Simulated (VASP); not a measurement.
Computed with PBE GGA, VASP's PBE PAW potentials (set 64) (plane waves; VASP 6.6.1).

The input files of a VASP run:

INCAR:
```
SYSTEM = Ni
PREC = Accurate; ENCUT = 400; LREAL = .FALSE.
LASPH = .TRUE.
EDIFF = 1E-6; NELM = 100; ALGO = Normal
LMAXMIX = 4
ISMEAR = 1; SIGMA = 0.1
GGA = PE
ISPIN = 2; MAGMOM = 0.8; NUPDOWN = 1
ISIF = 2
LWAVE = .FALSE.; LCHARG = .FALSE.; LORBIT = 10
```

POSCAR:
```
Ni
1
    0.0000000000     1.7554010000     1.7979990000
    1.7951370000     0.0000000000     1.7979990000
    1.7951370000     1.7554010000     0.0000000000
Ni
1
Direct
  0.0000000000   0.0000000000   0.0000000000
```

**KPOINTS**
```
Automatic mesh
0
Gamma
16 16 16
0 0 0
```

POTCAR, in this order: Ni (PBE.64 set). Program: vasp_std.

Output

### OSZICAR
```
       N       E                     dE             d eps       ncg     rms          rms(c)
DAV:   1     0.189512421708E+02    0.18951E+02   -0.40853E+03 23212   0.116E+03
DAV:   2    -0.611842554309E+01   -0.25070E+02   -0.23969E+02 22525   0.150E+02
DAV:   3    -0.643980143512E+01   -0.32138E+00   -0.32083E+00 25196   0.222E+01
DAV:   4    -0.644277584871E+01   -0.29744E-02   -0.29741E-02 25036   0.189E+00
DAV:   5    -0.644285498910E+01   -0.79140E-04   -0.79139E-04 25240   0.259E-01    0.102E+01
DAV:   6    -0.569979351637E+01    0.74306E+00   -0.17660E+01 23534   0.696E+01    0.637E+00
DAV:   7    -0.538934245109E+01    0.31045E+00   -0.24623E+00 23614   0.252E+01    0.218E+00
DAV:   8    -0.537714341875E+01    0.12199E-01   -0.93451E-03 28309   0.102E+00    0.122E+00
DAV:   9    -0.537290876645E+01    0.42347E-02   -0.32054E-03 32833   0.641E-01    0.259E-01
DAV:  10    -0.537231260844E+01    0.59616E-03   -0.21523E-03 24439   0.463E-01    0.658E-02
DAV:  11    -0.537231401500E+01   -0.14066E-05   -0.42821E-05 26492   0.103E-01    0.292E-02
DAV:  12    -0.537231523265E+01   -0.12177E-05   -0.22558E-06 20631   0.209E-02    0.102E-02
DAV:  13    -0.537231500408E+01    0.22858E-06   -0.56081E-07 11599   0.113E-02
   1 F= -.53723150E+01 E0= -.53721444E+01  d E =-.511916E-03  mag=     1.0000
```

OUTCAR:
```
------------------------ aborting loop because EDIFF is reached ----------------------------------------
  FORCE on cell =-STRESS in cart. coord.  units (eV):
  Direction    XX          YY          ZZ          XY          YZ          ZX
  --------------------------------------------------------------------------------------
  Total       -0.3745783     -0.2223462     -0.3887767      0.0000000      0.0000000      0.0000000
  in kB      -52.9614445    -31.4374273    -54.9689417      0.0000000      0.0000000      0.0000000
  external PRESSURE =     -46.4559378 kB  Pullay stress =       0.0000000 kB
  volume of cell :       11.33
      direct lattice vectors                 reciprocal lattice vectors
     0.000000000  1.755401000  1.797999000    -0.278530274  0.284835203  0.278086918
     1.795137000  0.000000000  1.797999000     0.278530274 -0.284835203  0.278086918
     1.795137000  1.755401000  0.000000000     0.278530274  0.284835203 -0.278086918
 POSITION                                       TOTAL-FORCE (eV/Angst)
 -----------------------------------------------------------------------------------
      0.00000      0.00000      0.00000        -0.000000      0.000000      0.000000
 -----------------------------------------------------------------------------------
    total drift:                                0.000000     -0.000000      0.000000
  FREE ENERGIE OF THE ION-ELECTRON SYSTEM (eV)
  ---------------------------------------------------
  free  energy   TOTEN  =        -5.3723150041 eV

  energy  without entropy=       -5.3718030880  energy(sigma->0) =       -5.37214437

 total charge

# of ion       s       p       d       tot
------------------------------------------
    1        0.495   0.485   8.245   9.226

 magnetization (x)

# of ion       s       p       d       tot
------------------------------------------
    1        0.009   0.003   0.983   0.996
```
(Selected blocks of OUTCAR.)

The compound is Ni in the fcc structure. The cell was not relaxed at this level: it is strained from cubic to face-centred orthorhombic. NUPDOWN holds the total moment at 1 μB, so it is not the moment that Ni would take freely. The run is one of a series of settings (NUPDOWN = 1 against the base run), some of them coarse on purpose.
